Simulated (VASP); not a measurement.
# PaNiC2 (C2) in VASP: single point with PBE+U

Aim: the single point of PaNiC2 with PBE+U.

Everything below comes from runs of VASP 6.6.1. Logs are shortened: lines on timing, memory, paths and dates and some standing lists are left out, and cuts for length are marked.

### Step 1. The structure

Symmetry: C2, No. 5, monoclinic system. The conventional cell has a = 4.465 Å, b = 6.133 Å, c = 3.811 Å, α = 90.00°, β = 91.19°, γ = 90.00°. Pa (site symmetry 2) has 8 C at 2.63 to 2.90 Å and 2 Ni at 2.99 Å as nearest neighbours. Around Ni (site symmetry 2) lie 4 C at 1.96 to 2.00 Å. Around C (site symmetry 1) lie 1 C at 1.41 Å.

The cell comes from a database or a generator and needn't be the stable form of this composition.

### Step 2. Single point, PBE+U, collinear spin, typed start

Input file INCAR:

```
SYSTEM = PaNiC2
PREC     = Accurate       ! precision mode
ENCUT    = 520            ! plane-wave cutoff, eV
EDIFF    = 1E-6           ! SCF threshold, eV
ISMEAR   = 0              ! smearing method
SIGMA    = 0.05           ! smearing width, eV
LREAL    = .FALSE.        ! projectors in reciprocal space
LASPH    = .TRUE.         ! aspherical terms in the spheres
NELM     = 150            ! most SCF steps
ALGO     = Normal         ! electronic algorithm
ISIF     = 2              ! what is computed and relaxed
LWAVE    = .FALSE.        ! write WAVECAR
LCHARG   = .TRUE.         ! write CHGCAR
ISPIN    = 2              ! spin polarisation
MAGMOM   = 0.93 0.05 0 0  ! initial moments
LORBIT   = 11             ! projections on sites
LMAXMIX  = 6              ! l up to which the mixer works
LDAU     = .TRUE.         ! DFT+U
LDAUTYPE = 2            
LDAUL    = 3 -1 -1        ! shell
LDAUU    = 3 0 0          ! U, eV
LDAUJ    = 0 0 0        
LDAUPRINT= 1            
GGA      = PE             ! functional
LELF     = .TRUE.         ! ELF
LVHAR    = .TRUE.       
NBANDS   = 28             ! bands
```

Input file KPOINTS:

```
regular mesh
0
G
  4 6 6
  0 0 0
```

Input file POSCAR:

```
PaNiC2
1.0
    3.8111624077      0.0402715303      0.0000000477
    0.0227095099      2.2325427279      3.0664055925
   -0.0227095922     -2.2325422083      3.0664059702
Pa Ni C
1 1 2
Direct
    0.0000000000      0.0081170438      0.0081170438
    0.5000000000      0.3942937969      0.3942937969
    0.4533191603      0.5482591229      0.8521300363
    0.5466808397      0.8521300363      0.5482591229
```

Potentials or basis: VASP PAW PBE potentials, release 64 (Pa, Ni, C).

Launch:

```bash
$ cat potpaw_PBE.64/Pa/POTCAR potpaw_PBE.64/Ni/POTCAR potpaw_PBE.64/C/POTCAR > POTCAR
$ mpirun -np 1 vasp_std > vasp.out
```

OUTCAR:

```text
SYSTEM = PaNiC2
   PREC = Accurate
   ENCUT = 520
   EDIFF = 1E-6
   ISMEAR = 0
   LREAL = .FALSE.
   LASPH = .TRUE.
   NELM = 150
   ISIF = 2
   ISPIN = 2
   LORBIT = 11
   GGA = PE

 ion  position               nearest neighbor table
   1  0.000  0.008  0.008-   3 2.63   4 2.63   4 2.64   3 2.64   4 2.83   3 2.83   2 2.99   2 2.99
                             2 3.04   2 3.04   2 3.05   2 3.05
   2  0.500  0.394  0.394-   4 1.96   3 1.96   4 2.00   3 2.00   1 2.99   1 2.99   1 3.04   1 3.04
                             1 3.05   1 3.05
   3  0.453  0.548  0.852-   4 1.41   2 1.96   2 2.00   1 2.63   1 2.64   1 2.83
   4  0.547  0.852  0.548-   3 1.41   2 1.96   2 2.00   1 2.63   1 2.64   1 2.83

  LATTYP: Found a base centered monoclinic cell.
 ALAT       =     4.4653159331
 B/A-ratio  =     1.3734328443
 C/A-ratio  =     0.8535510652
 COS(beta)  =    -0.0207365589

  Lattice vectors:

 A1 = (  -0.0227095922,  -2.2325422083,   3.0664059702)
 A2 = (  -0.0227095099,  -2.2325427279,  -3.0664055925)
 A3 = (   3.8111624077,   0.0402715303,   0.0000000477)

Analysis of symmetry for initial positions (statically):
=====================================================================
 Subroutine PRICEL returns:
 Original cell was already a primitive cell.

 Routine SETGRP: Setting up the symmetry group for a
 base centered monoclinic supercell.

 Subroutine GETGRP returns: Found  2 space group operations
 (whereof  2 operations were pure point group operations)
 out of a pool of  4 trial point group operations.

The static configuration has the point symmetry C_2 .

Analysis of symmetry for dynamics (positions and initial velocities):
=====================================================================
 Subroutine PRICEL returns:
 Original cell was already a primitive cell.

 Routine SETGRP: Setting up the symmetry group for a
 base centered monoclinic supercell.

 Subroutine GETGRP returns: Found  2 space group operations
 (whereof  2 operations were pure point group operations)
[... 200 lines left out ...]
  o =  0.1138  v =  0.0000  0.0000  0.0000  0.0000  0.0000  0.0000  0.0000 -0.1752  0.0000 -0.2853  0.0000  0.8344  0.0000  0.4377      0.0000  0.0000  0.0000  0.0000  0.0000  0.0000  0.0000  0.0000  0.0000  0.0000  0.0000  0.0000  0.0000  0.0000
  o =  0.1140  v = -0.1770  0.0000 -0.2857  0.0000  0.8353  0.0000  0.4351  0.0000  0.0000  0.0000  0.0000  0.0000  0.0000  0.0000      0.0000  0.0000  0.0000  0.0000  0.0000  0.0000  0.0000  0.0000  0.0000  0.0000  0.0000  0.0000  0.0000  0.0000
  o =  0.1778  v =  0.0000 -0.9046  0.0000  0.2319  0.0000  0.3575  0.0000  0.0000  0.0000  0.0000  0.0000  0.0000  0.0000  0.0000      0.0000  0.0000  0.0000  0.0000  0.0000  0.0000  0.0000  0.0000  0.0000  0.0000  0.0000  0.0000  0.0000  0.0000
  o =  0.1806  v =  0.0000  0.0000  0.0000  0.0000  0.0000  0.0000  0.0000  0.0000 -0.9076  0.0000  0.2242  0.0000  0.3550  0.0000      0.0000  0.0000  0.0000  0.0000  0.0000  0.0000  0.0000  0.0000  0.0000  0.0000  0.0000  0.0000  0.0000  0.0000

 number of electron      31.0000012 magnetization      -0.0073683

 Free energy of the ion-electron system (eV)
  ---------------------------------------------------
  ext. energy  EPLUGINS =         0.00000000
  ---------------------------------------------------
  free energy    TOTEN  =       -32.26972266 eV

  energy without entropy =      -32.26440929  energy(sigma->0) =      -32.26706597

 E-fermi :  10.6792     XC(G=0): -12.1476

 val. band max:       10.6763558997   @ k =   0.0000   0.1667  -0.0000
 cond. band min:      10.6800118043   @ k =   0.0000   0.1667  -0.0000
 fundamental gap:      0.0036559046
 Fermi energy:        10.6791767068

 spin component 1

 k-point     1 :       0.0000    0.0000    0.0000
  band No.  band energies     occupation
      1     -32.6510      1.00000
      2      -8.8636      1.00000
      3      -8.6844      1.00000
      4      -8.5671      1.00000
      5      -5.0391      1.00000
      6       2.2140      1.00000
[... 1433 lines left out ...]
     26      15.8771      0.00000
     27      16.6631      0.00000

 [... further k-points ...]

 [bands above 27 left out]

------------------------ aborting loop because EDIFF is reached ----------------------------------------

  FORCE on cell =-STRESS in cart. coord.  units (eV):
  Direction    XX          YY          ZZ          XY          YZ          ZX
  --------------------------------------------------------------------------------------
  -------------------------------------------------------------------------------------
  Total       -3.2043284     -1.5229412     -1.6781021     -0.2075024     -0.0000000     -0.0000000
  in kB      -98.3960080    -46.7652869    -51.5298459     -6.3718203     -0.0000005     -0.0000001
  external PRESSURE =     -65.5637136 kB  Pullay stress =       0.0000000 kB

 VOLUME and BASIS-vectors are now :
 -----------------------------------------------------------------------------
  energy-cutoff  :      520.00
  volume of cell :       52.18
      direct lattice vectors                 reciprocal lattice vectors
     3.811162408  0.040271530  0.000000048     0.262415345 -0.002669304  0.000000004
     0.022709510  2.232542728  3.066405593    -0.002366781  0.223983994  0.163057331
    -0.022709592 -2.232542208  3.066405970     0.002366776 -0.223983967  0.163057369

 POSITION                                       TOTAL-FORCE (eV/Angst)
 -----------------------------------------------------------------------------------
     -0.00000      0.00000      0.04978         0.000000     -0.000000     -0.050321
      1.90558      0.02014      2.41813         0.000000     -0.000000     -0.030823
      1.72077     -0.66015      4.29416        -0.251501     -0.840059      0.040572
      2.09039      0.70042      4.29416         0.251501      0.840059      0.040572
 -----------------------------------------------------------------------------------
    total drift:                               -0.000001      0.000000      0.000707

  FREE ENERGIE OF THE ION-ELECTRON SYSTEM (eV)
  ---------------------------------------------------
  free  energy   TOTEN  =       -32.2697226593 eV

  energy  without entropy=      -32.2644092854  energy(sigma->0) =      -32.26706597

 total charge

# of ion       s       p       d       f       tot
--------------------------------------------------
    1        2.149   5.957   1.316   1.030  10.452
    2        0.518   0.706   8.416   0.000   9.640
    3        0.863   1.564   0.000   0.000   2.427
    4        0.863   1.564   0.000   0.000   2.427
--------------------------------------------------
tot          4.393   9.792   9.732   1.030  24.947

 magnetization (x)

# of ion       s       p       d       f       tot
--------------------------------------------------
    1       -0.000  -0.000  -0.001  -0.005  -0.007
    2       -0.000  -0.000  -0.001   0.000  -0.002
    3        0.000   0.000   0.000   0.000   0.000
    4        0.000   0.000   0.000   0.000   0.000
--------------------------------------------------
tot         -0.000  -0.000  -0.003  -0.005  -0.009
```

OSZICAR:

```text
N       E                     dE             d eps       ncg     rms          rms(c)
DAV:   1     0.264103075924E+03    0.26410E+03   -0.12760E+04  5288   0.125E+03
DAV:   2    -0.192092587054E+01   -0.26602E+03   -0.24098E+03  5328   0.300E+02
DAV:   3    -0.355054232216E+02   -0.33584E+02   -0.31094E+02  5972   0.113E+02
[... 37 lines left out ...]
DAV:  41    -0.322697159649E+02   -0.34939E-05   -0.68534E-05  7856   0.669E-02    0.131E-01
DAV:  42    -0.322697224889E+02   -0.65240E-05   -0.48144E-05  8600   0.704E-02    0.101E-01
DAV:  43    -0.322697180345E+02    0.44544E-05   -0.10876E-04  8212   0.876E-02    0.388E-02
DAV:  44    -0.322697222749E+02   -0.42404E-05   -0.10756E-05  7384   0.272E-02    0.302E-02
DAV:  45    -0.322697226593E+02   -0.38446E-06   -0.30819E-06  5752   0.124E-02
   1 F= -.32269723E+02 E0= -.32267066E+02  d E =-.531337E-02  mag=    -0.0083
```

It took 4.6 min on 1 thread of Intel Xeon Platinum 8375C at 2.90GHz (Ice Lake), shared host; peak memory 0.29 GiB.

Results:

```yaml
Free_energy: -32.2697 eV
Pressure: -6.6 GPa
Largest_force: 0.878 eV/Å
Band_gap_on_the_k_mesh: none (metal or under the smearing width)
Net_moment: -0.01 μB per cell
Valence_electrons_inside_the_program's_atomic_spheres: Pa 10.45; Ni 9.64; C 2.43
```

Forces in eV/Å, atoms in the order of the input:
```
Pa   0.000  0.000 -0.050
Ni   0.000  0.000 -0.031
C   -0.252 -0.840  0.041
C    0.252  0.840  0.041
```

Eigenvalues of the final occupation matrices:
```csv
site,spin,trace,eigenvalues
site 1 f,1,0.52,0.04 0.04 0.04 0.05 0.06 0.11 0.18
site 1 f,2,0.52,0.04 0.04 0.04 0.05 0.06 0.11 0.18
```

Caveat: the k mesh is coarse (spacing up to 0.41 Å⁻¹), so the values aren't converged; spin-orbit coupling is left out, which moves the levels of the heavy elements; the U is typed as a test and isn't derived for this compound. The state reached can hang on the start; a lower one may exist.
